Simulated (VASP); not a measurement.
Output of a VASP run:

### OSZICAR
```
       N       E                     dE             d eps       ncg     rms          rms(c)
DAV:   1     0.166473543349E+03    0.16647E+03   -0.15350E+04  1260   0.223E+03
DAV:   2    -0.323617768835E+02   -0.19884E+03   -0.19645E+03  1260   0.444E+02
DAV:   3    -0.521814642732E+02   -0.19820E+02   -0.19658E+02  1400   0.150E+02
DAV:   4    -0.528810001991E+02   -0.69954E+00   -0.69857E+00  1450   0.302E+01
DAV:   5    -0.529095146231E+02   -0.28514E-01   -0.28513E-01  1712   0.562E+00    0.485E+00
DAV:   6    -0.487870007965E+02    0.41225E+01   -0.14252E+00  1386   0.221E+01    0.231E+00
DAV:   7    -0.482409077400E+02    0.54609E+00   -0.51694E-01  1320   0.892E+00    0.916E-01
DAV:   8    -0.487290626865E+02   -0.48815E+00   -0.36700E-01  1272   0.598E+00    0.377E-01
DAV:   9    -0.486665434766E+02    0.62519E-01   -0.21051E-02  1302   0.135E+00    0.257E-01
DAV:  10    -0.486642128773E+02    0.23306E-02   -0.13696E-03  1320   0.387E-01    0.238E-01
DAV:  11    -0.486683939878E+02   -0.41811E-02   -0.18327E-03  1362   0.563E-01    0.100E-01
DAV:  12    -0.486771716941E+02   -0.87777E-02   -0.34222E-03  1260   0.516E-01    0.392E-02
DAV:  13    -0.486775408986E+02   -0.36920E-03   -0.95685E-05  1582   0.874E-02    0.381E-02
DAV:  14    -0.486777658852E+02   -0.22499E-03   -0.24105E-05  1266   0.543E-02    0.276E-02
DAV:  15    -0.486779583426E+02   -0.19246E-03   -0.24067E-04  1260   0.134E-01    0.110E-02
DAV:  16    -0.486780425635E+02   -0.84221E-04   -0.29587E-05  1260   0.389E-02    0.352E-03
DAV:  17    -0.486780456364E+02   -0.30729E-05   -0.18543E-06  1058   0.133E-02    0.150E-03
DAV:  18    -0.486780458384E+02   -0.20193E-06   -0.15151E-07   638   0.474E-03
   1 F= -.48678046E+02 E0= -.48678023E+02  d E =-.486780E+02
       N       E                     dE             d eps       ncg     rms          rms(c)
DAV:   1    -0.486788340297E+02   -0.78839E-03   -0.17560E-02  1392   0.235E+00    0.151E-01
DAV:   2    -0.486782003859E+02    0.63364E-03   -0.10749E-03  1614   0.576E-01    0.687E-02
DAV:   3    -0.486780466837E+02    0.15370E-03   -0.44890E-04  1628   0.359E-01    0.111E-02
DAV:   4    -0.486780247129E+02    0.21971E-04   -0.54409E-05  1260   0.787E-02    0.246E-03
DAV:   5    -0.486780580112E+02   -0.33298E-04   -0.10876E-05   996   0.317E-02    0.164E-03
DAV:   6    -0.486780501313E+02    0.78799E-05   -0.28275E-06   978   0.220E-02    0.183E-03
DAV:   7    -0.486780563950E+02   -0.62637E-05   -0.83968E-07   930   0.967E-03    0.725E-04
DAV:   8    -0.486780585390E+02   -0.21441E-05   -0.73814E-07   934   0.889E-03    0.183E-04
DAV:   9    -0.486780591956E+02   -0.65656E-06   -0.70522E-08   630   0.445E-03
   2 F= -.48678059E+02 E0= -.48678039E+02  d E =-.133572E-04
```

**OUTCAR**
```
------------------------ aborting loop because EDIFF is reached ----------------------------------------
  FORCE on cell =-STRESS in cart. coord.  units (eV):
  Direction    XX          YY          ZZ          XY          YZ          ZX
  --------------------------------------------------------------------------------------
  Total        0.0108184      0.0108184      0.0108184     -0.0000000      0.0000000     -0.0000000
  in kB        0.2486340      0.2486340      0.2486340     -0.0000000      0.0000000     -0.0000000
  external PRESSURE =       0.2486340 kB  Pullay stress =       0.0000000 kB
  volume of cell :       69.71
      direct lattice vectors                 reciprocal lattice vectors
     0.000000000  3.266589534  3.266589534    -0.153064839  0.153064839  0.153064839
     3.266589534 -0.000000000  3.266589534     0.153064839 -0.153064839  0.153064839
     3.266589534  3.266589534 -0.000000000     0.153064839  0.153064839 -0.153064839
 POSITION                                       TOTAL-FORCE (eV/Angst)
 -----------------------------------------------------------------------------------
      3.26659     -0.00000      3.26659         0.000000      0.000000      0.000000
      1.63329      1.63329      1.63329        -0.000000     -0.000000     -0.000000
 -----------------------------------------------------------------------------------
    total drift:                                0.000000      0.000000      0.000000
  FREE ENERGIE OF THE ION-ELECTRON SYSTEM (eV)
  ---------------------------------------------------
  free  energy   TOTEN  =       -48.6780591956 eV

  energy  without entropy=      -48.6779989794  energy(sigma->0) =      -48.67803912

 reached required accuracy - stopping structural energy minimisation
```
(Selected blocks of OUTCAR.)

### POSCAR
```
Sn
1
   -0.0000000000     3.2683615527     3.2683615527
    3.2683615527     0.0000000000     3.2683615527
    3.2683615527     3.2683615527     0.0000000000
Sn
2
Direct
  0.0000000000   0.0000000000   0.0000000000
  0.2500000000   0.2500000000   0.2500000000
```

Q: Reconstruct the remaining input files.

A: This is not unique; one that fits is the input of the run itself, r2SCAN+rVV10, plane waves, VASP's PBE PAW potentials (set 64).

### KPOINTS
```
K-points
0
gamma
9 9 9
```

### INCAR
```
! general
SYSTEM   = Sn
PREC     = Accurate
ENCUT    = 520
LREAL    = .FALSE.
LASPH    = .TRUE.

! electronic loop
EDIFF    = 1E-6
NELM     = 100
ALGO     = Normal
LMAXMIX  = 4
LMIXTAU  = .TRUE.

! smearing
ISMEAR   = 1
SIGMA    = 0.1

! functional
METAGGA  = R2SCAN
LUSE_VDW = .TRUE.
BPARAM   = 11.95
CPARAM   = 0.0093

! ions
IBRION   = 2
NSW      = 60
ISIF     = 3
EDIFFG   = -0.01

! output
LWAVE    = .FALSE.
LCHARG   = .FALSE.
```

POTCAR, in this order: Sn_d (PBE.64 set). Program: vasp_std.

The compound is Sn in the diamond structure, grey tin, stable below 13 °C. This run relaxes it. Symmetry was kept, so distortions that lower it aren't found. The start is the result of an earlier pass.
